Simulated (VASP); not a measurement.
# ZrNi5: structure and properties in VASP

Wanted: the relaxed cell of ZrNi5 and its properties. The steps: magnetic order: ferromagnetic, magnetic order: antiferromagnetic within the cell, magnetic order: antiferromagnetic, q = (0, 0, 1/2), magnetic order: antiferromagnetic, q = (1/2, 1/2, 0), the orders side by side, full relaxation (r2SCAN + rVV10), second relaxation, single point with fields (r2SCAN + rVV10), band structure (r2SCAN + rVV10), total and projected DOS (r2SCAN + rVV10), volume scan with r2SCAN + rVV10, fit for r2SCAN + rVV10, optical spectrum (r2SCAN + rVV10) and relaxing the atoms (r2SCAN + rVV10), changed input. The start is a cell from a database of measured crystal structures.

Main program and level: VASP 6.6.1; r2SCAN with rVV10, spin-polarised from a ferromagnetic start; plane waves and PAW (Zr_sv, Ni), in the first sound run; inputs show where later runs differ.

The database entry behind the starting cell has ideal inner coordinates that were not refined, so it need not match the best structure at ambient conditions.

## 1. Set-up

It takes space group F-43m (No. 216, cubic). The conventional cell has a = 6.702 Å, b = 6.702 Å, c = 6.702 Å, α = 90.00°, β = 90.00°, γ = 90.00°. Zr has 16 Ni at 2.78 to 2.90 Å nearest. Nearest to Ni lie 12 Ni at 2.78 Å and 4 Zr at 2.90 Å. Nearest to Ni lie 9 Ni at 2.37 to 2.78 Å and 3 Zr at 2.78 Å. Farther neighbours are not listed.

## 2. Magnetic order: ferromagnetic

The properties of a magnet depend on its order, so a few collinear patterns are compared first on the cell as listed, beginning with all moments parallel. r2SCAN adds the kinetic-energy density, costs more than a GGA and is run with LASPH. LUSE_VDW switches on a nonlocal correlation term for dispersion.

Input file INCAR:

```
SYSTEM = ZrNi5
PREC = Accurate
ENCUT = 400
EDIFF = 1E-06
NELM = 100
ISMEAR = 1
SIGMA = 0.2
LREAL = .FALSE.
ALGO = Normal
METAGGA = R2SCAN
LUSE_VDW = .TRUE.
IVDW_NL = 2
BPARAM = 11.95
CPARAM = 0.0093
LASPH = .TRUE.
NBANDS = 44
ISPIN = 2
MAGMOM = 0 1 1 1 1 1
LMAXMIX = 4
LORBIT = 11
LWAVE = .FALSE.
LCHARG = .FALSE.
KPAR = 8
ISIF = 2
```

Input file POSCAR:

```
ZrNi5
1.0
    0.0000000000      3.3510000000      3.3510000000
    3.3510000000      0.0000000000      3.3510000000
    3.3510000000      3.3510000000      0.0000000000
Zr Ni
1 5
Direct
    0.0000000000      0.0000000000      0.0000000000
    0.2500000000      0.2500000000      0.2500000000
    0.6250000000      0.6250000000      0.6250000000
    0.1250000000      0.6250000000      0.6250000000
    0.6250000000      0.6250000000      0.1250000000
    0.6250000000      0.1250000000      0.6250000000
```

Input file KPOINTS:

```
Automatic mesh
0
Gamma
6 6 6
0 0 0
```

PAW data sets: Zr_sv and Ni (PBE family, release 64).

The run is started by

```sh
> mpirun -np 8 vasp_std
```

Log:

```text
[banner, memory and clock lines left out]
running    8 mpi-ranks, on    1 nodes
 distrk:  each k-point on    1 cores,    8 groups
 distr:  one band on    1 cores,    1 groups

 POSCAR found type information on POSCAR ZrNi
 POSCAR found :  2 types and       6 ions
|                                                                             |
|           W    W    AA    RRRRR   N    N  II  N    N   GGGG   !!!           |
|           W    W   A  A   R    R  NN   N  II  NN   N  G    G  !!!           |
|           W    W  A    A  R    R  N N  N  II  N N  N  G       !!!           |
|           W WW W  AAAAAA  RRRRR   N  N N  II  N  N N  G  GGG   !            |
|           WW  WW  A    A  R   R   N   NN  II  N   NN  G    G                |
|           W    W  A    A  R    R  N    N  II  N    N   GGGG   !!!           |
|                                                                             |
|     For optimal performance we recommend to set                             |
|       NCORE = 2 up to number-of-cores-per-socket                            |
|     NCORE specifies how many cores store one orbital (NPAR=cpu/NCORE).      |
|     This setting can greatly improve the performance of VASP for DFT.       |
|     The default, NCORE=1 might be grossly inefficient on modern             |
|     multi-core architectures or massively parallel machines. Do your        |
|     Unfortunately you need to use the default for GW and RPA                |
|     calculations (for HF NCORE is supported but not extensively tested      |
|     yet).                                                                   |
|                                                                             |

|                                                                             |
|               ----> ADVICE to this user running VASP <----                  |
|                                                                             |
|     You have switched on vdW-DFT.                                           |
|     This routine was written and supplied by Jiri Klimes. We recommend      |
|     that you carefully read and cite the following publications:            |
|       J. Klimes, D.R. Bowler, A. Michelides                                 |
|          J. Phys.: Cond Matt. 22 022201 (2010)                              |
|       J. Klimes, D.R. Bowler, A. Michelides                                 |
|          Phys. Rev. B. 83, 195131 (2011)                                    |
|     and references therein.                                                 |
|                                                                             |

|                                                                             |
|               ----> ADVICE to this user running VASP <----                  |
|                                                                             |
|     You enforced a specific xc type in the INCAR file but a different       |
|     [... a line on the potential file left out ...]
|     I HOPE YOU KNOW WHAT YOU ARE DOING!                                     |
|                                                                             |

 LDA part: xc-table for (None), standard interpolation
 POSCAR, INCAR and KPOINTS ok, starting setup
 FFT: planning ... GRIDC
 FFT: planning ... GRID_SOFT
 FFT: planning ... GRID
 WAVECAR not read
 entering main loop
       N       E                     dE             d eps       ncg     rms          rms(c)
Total rVV10 correction in eV:      1.5530742    68.1002974
Total rVV10 correction in eV:      1.5530742    68.1002974
Total rVV10 correction in eV:      1.5530742    68.1002974
Total rVV10 correction in eV:      1.5530742    68.1002974
Total rVV10 correction in eV:      1.5530742    68.1002974
Total rVV10 correction in eV:      1.5530742    68.1002974
Total rVV10 correction in eV:      1.5530742    68.1002974
Total rVV10 correction in eV:      1.5530742    68.1002974
DAV:   1     0.450405981559E+03    0.45041E+03   -0.23919E+04  2816   0.165E+03
DAV:   3    -0.994856706191E+02   -0.44694E+02   -0.41493E+02  2972   0.139E+02
DAV:   4    -0.102077382651E+03   -0.25917E+01   -0.25550E+01  4272   0.268E+01
DAV:   5    -0.102125616900E+03   -0.48234E-01   -0.48152E-01  3636   0.347E+00    0.328E+01
Total rVV10 correction in eV:      1.4102920    68.1003021
Total rVV10 correction in eV:      1.4102920    68.1003021
Total rVV10 correction in eV:      1.4102920    68.1003021
Total rVV10 correction in eV:      1.4102920    68.1003021
Total rVV10 correction in eV:      1.4102920    68.1003021
Total rVV10 correction in eV:      1.4102920    68.1003021
Total rVV10 correction in eV:      1.4102920    68.1003021
Total rVV10 correction in eV:      1.4102920    68.1003021
DAV:   6    -0.974271129173E+02    0.46985E+01   -0.10439E+02  3296   0.140E+02    0.386E+01
Total rVV10 correction in eV:      1.4639090    68.1003037
Total rVV10 correction in eV:      1.4639090    68.1003037
Total rVV10 correction in eV:      1.4639090    68.1003037
Total rVV10 correction in eV:      1.4639090    68.1003037
Total rVV10 correction in eV:      1.4639090    68.1003037
Total rVV10 correction in eV:      1.4639090    68.1003037
Total rVV10 correction in eV:      1.4639090    68.1003037
Total rVV10 correction in eV:      1.4639090    68.1003037
DAV:   7    -0.825878396765E+02    0.14839E+02   -0.32805E+01  3316   0.693E+01    0.742E+00
Total rVV10 correction in eV:      1.4582188    68.1003028
Total rVV10 correction in eV:      1.4582188    68.1003028
Total rVV10 correction in eV:      1.4582188    68.1003028
Total rVV10 correction in eV:      1.4582188    68.1003028
Total rVV10 correction in eV:      1.4582188    68.1003028
Total rVV10 correction in eV:      1.4582188    68.1003028
Total rVV10 correction in eV:      1.4582188    68.1003028
Total rVV10 correction in eV:      1.4582188    68.1003028
DAV:   8    -0.848797492305E+02   -0.22919E+01   -0.89842E+00  3748   0.526E+01    0.249E+01
Total rVV10 correction in eV:      1.4578976    68.1003031
Total rVV10 correction in eV:      1.4578976    68.1003031
Total rVV10 correction in eV:      1.4578976    68.1003031
Total rVV10 correction in eV:      1.4578976    68.1003031
Total rVV10 correction in eV:      1.4578976    68.1003031
Total rVV10 correction in eV:      1.4578976    68.1003031
Total rVV10 correction in eV:      1.4578976    68.1003031
Total rVV10 correction in eV:      1.4578976    68.1003031
DAV:   9    -0.828315930059E+02    0.20482E+01   -0.11336E+01  3548   0.321E+01    0.493E+00
Total rVV10 correction in eV:      1.4500272    68.1003026
Total rVV10 correction in eV:      1.4500272    68.1003026
Total rVV10 correction in eV:      1.4500272    68.1003026
Total rVV10 correction in eV:      1.4500272    68.1003026
Total rVV10 correction in eV:      1.4500272    68.1003026
Total rVV10 correction in eV:      1.4500272    68.1003026
Total rVV10 correction in eV:      1.4500272    68.1003026
Total rVV10 correction in eV:      1.4500272    68.1003026
DAV:  10    -0.828197489182E+02    0.11844E-01   -0.55442E-01  3404   0.742E+00    0.321E+00
Total rVV10 correction in eV:      1.4476244    68.1003027
Total rVV10 correction in eV:      1.4476244    68.1003027
Total rVV10 correction in eV:      1.4476244    68.1003027
Total rVV10 correction in eV:      1.4476244    68.1003027
Total rVV10 correction in eV:      1.4476244    68.1003027
Total rVV10 correction in eV:      1.4476244    68.1003027
Total rVV10 correction in eV:      1.4476244    68.1003027
Total rVV10 correction in eV:      1.4476244    68.1003027
DAV:  11    -0.827939576297E+02    0.25791E-01   -0.84688E-02  4308   0.330E+00    0.149E+00
Total rVV10 correction in eV:      1.4456009    68.1003027
Total rVV10 correction in eV:      1.4456009    68.1003027
Total rVV10 correction in eV:      1.4456009    68.1003027
Total rVV10 correction in eV:      1.4456009    68.1003027
Total rVV10 correction in eV:      1.4456009    68.1003027
Total rVV10 correction in eV:      1.4456009    68.1003027
Total rVV10 correction in eV:      1.4456009    68.1003027
Total rVV10 correction in eV:      1.4456009    68.1003027
DAV:  12    -0.828095977702E+02   -0.15640E-01   -0.91410E-02  4220   0.276E+00    0.143E+00
Total rVV10 correction in eV:      1.4456440    68.1003028
Total rVV10 correction in eV:      1.4456440    68.1003028
Total rVV10 correction in eV:      1.4456440    68.1003028
Total rVV10 correction in eV:      1.4456440    68.1003028
Total rVV10 correction in eV:      1.4456440    68.1003028
Total rVV10 correction in eV:      1.4456440    68.1003028
Total rVV10 correction in eV:      1.4456440    68.1003028
Total rVV10 correction in eV:      1.4456440    68.1003028
DAV:  13    -0.828226263575E+02   -0.13029E-01   -0.22363E-02  3464   0.268E+00    0.110E+00
Total rVV10 correction in eV:      1.4447554    68.1003028
Total rVV10 correction in eV:      1.4447554    68.1003028
Total rVV10 correction in eV:      1.4447554    68.1003028
Total rVV10 correction in eV:      1.4447554    68.1003028
Total rVV10 correction in eV:      1.4447554    68.1003028
Total rVV10 correction in eV:      1.4447554    68.1003028
Total rVV10 correction in eV:      1.4447554    68.1003028
Total rVV10 correction in eV:      1.4447554    68.1003028
DAV:  14    -0.828344869018E+02   -0.11861E-01   -0.45442E-02  3704   0.374E+00    0.970E-01
Total rVV10 correction in eV:      1.4441373    68.1003029
Total rVV10 correction in eV:      1.4441373    68.1003029
Total rVV10 correction in eV:      1.4441373    68.1003029
Total rVV10 correction in eV:      1.4441373    68.1003029
Total rVV10 correction in eV:      1.4441373    68.1003029
Total rVV10 correction in eV:      1.4441373    68.1003029
Total rVV10 correction in eV:      1.4441373    68.1003029
Total rVV10 correction in eV:      1.4441373    68.1003029
DAV:  15    -0.828336317406E+02    0.85516E-03   -0.14837E-02  4076   0.147E+00    0.576E-01
Total rVV10 correction in eV:      1.4439097    68.1003029
Total rVV10 correction in eV:      1.4439097    68.1003029
Total rVV10 correction in eV:      1.4439097    68.1003029
Total rVV10 correction in eV:      1.4439097    68.1003029
Total rVV10 correction in eV:      1.4439097    68.1003029
Total rVV10 correction in eV:      1.4439097    68.1003029
Total rVV10 correction in eV:      1.4439097    68.1003029
Total rVV10 correction in eV:      1.4439097    68.1003029
DAV:  16    -0.828329504745E+02    0.68127E-03   -0.51837E-03  4712   0.110E+00    0.119E-01
Total rVV10 correction in eV:      1.4439286    68.1003029
Total rVV10 correction in eV:      1.4439286    68.1003029
Total rVV10 correction in eV:      1.4439286    68.1003029
Total rVV10 correction in eV:      1.4439286    68.1003029
Total rVV10 correction in eV:      1.4439286    68.1003029
Total rVV10 correction in eV:      1.4439286    68.1003029
Total rVV10 correction in eV:      1.4439286    68.1003029
Total rVV10 correction in eV:      1.4439286    68.1003029
DAV:  17    -0.828333875384E+02   -0.43706E-03   -0.25033E-03  3204   0.470E-01    0.124E-01
Total rVV10 correction in eV:      1.4439599    68.1003029
Total rVV10 correction in eV:      1.4439599    68.1003029
Total rVV10 correction in eV:      1.4439599    68.1003029
Total rVV10 correction in eV:      1.4439599    68.1003029
Total rVV10 correction in eV:      1.4439599    68.1003029
Total rVV10 correction in eV:      1.4439599    68.1003029
Total rVV10 correction in eV:      1.4439599    68.1003029
Total rVV10 correction in eV:      1.4439599    68.1003029
DAV:  18    -0.828334590427E+02   -0.71504E-04   -0.42569E-04  3912   0.495E-01    0.484E-02
Total rVV10 correction in eV:      1.4439902    68.1003029
Total rVV10 correction in eV:      1.4439902    68.1003029
Total rVV10 correction in eV:      1.4439902    68.1003029
Total rVV10 correction in eV:      1.4439902    68.1003029
Total rVV10 correction in eV:      1.4439902    68.1003029
Total rVV10 correction in eV:      1.4439902    68.1003029
Total rVV10 correction in eV:      1.4439902    68.1003029
Total rVV10 correction in eV:      1.4439902    68.1003029
DAV:  19    -0.828334694255E+02   -0.10383E-04   -0.21858E-04  4164   0.217E-01    0.227E-02
Total rVV10 correction in eV:      1.4439880    68.1003028
Total rVV10 correction in eV:      1.4439880    68.1003028
Total rVV10 correction in eV:      1.4439880    68.1003028
Total rVV10 correction in eV:      1.4439880    68.1003028
Total rVV10 correction in eV:      1.4439880    68.1003028
Total rVV10 correction in eV:      1.4439880    68.1003028
Total rVV10 correction in eV:      1.4439880    68.1003028
Total rVV10 correction in eV:      1.4439880    68.1003028
DAV:  20    -0.828334904734E+02   -0.21048E-04   -0.65448E-05  3644   0.115E-01    0.123E-02
Total rVV10 correction in eV:      1.4439875    68.1003029
Total rVV10 correction in eV:      1.4439875    68.1003029
Total rVV10 correction in eV:      1.4439875    68.1003029
Total rVV10 correction in eV:      1.4439875    68.1003029
Total rVV10 correction in eV:      1.4439875    68.1003029
Total rVV10 correction in eV:      1.4439875    68.1003029
Total rVV10 correction in eV:      1.4439875    68.1003029
Total rVV10 correction in eV:      1.4439875    68.1003029
DAV:  21    -0.828334898303E+02    0.64310E-06   -0.56344E-06  2656   0.219E-02
Total rVV10 correction in eV:      1.4439974    68.1003028
Total rVV10 correction in eV:      1.4439974    68.1003028
Total rVV10 correction in eV:      1.4439974    68.1003028
Total rVV10 correction in eV:      1.4439974    68.1003028
Total rVV10 correction in eV:      1.4439974    68.1003028
Total rVV10 correction in eV:      1.4439974    68.1003028
Total rVV10 correction in eV:      1.4439974    68.1003028
Total rVV10 correction in eV:      1.4439974    68.1003028
Total rVV10 correction in eV:      1.4439907    68.1003028
Total rVV10 correction in eV:      1.4439907    68.1003028
Total rVV10 correction in eV:      1.4439907    68.1003028
Total rVV10 correction in eV:      1.4439907    68.1003028
Total rVV10 correction in eV:      1.4439907    68.1003028
Total rVV10 correction in eV:      1.4439907    68.1003028
Total rVV10 correction in eV:      1.4439907    68.1003028
Total rVV10 correction in eV:      1.4439907    68.1003028
   1 F= -.82833490E+02 E0= -.82838182E+02  d E =0.140752E-01  mag=     1.6256
```

Wall time 86 s (8 MPI ranks of Intel Xeon 6975P-C (Granite Rapids), shared host); peak memory 3 GiB; 11 min of CPU time.

The logs omit lines about the potential files and the build; timing stands in the text.

(Continued in part 2 of 16.)

[Lines on the potential files, build, host, timing and source positions are cut from VASP's logs without a mark.]

[Logs are printed without paths, hosts, clocks, repeated set-up lines and the standing remarks that a program may print on its own settings, such as how far it seeks lower states.]

[Hosts, paths, dates, database ids (printed as entryN), source tags and the programs' standing remarks are cut or masked in the printed files.]

[A measured line is paired with the nearest computed mode of its activity, which favours agreement.]

[In band tables of VASP the shares of atoms and orbitals are scaled to a sum of 1 inside the atoms' spheres.]
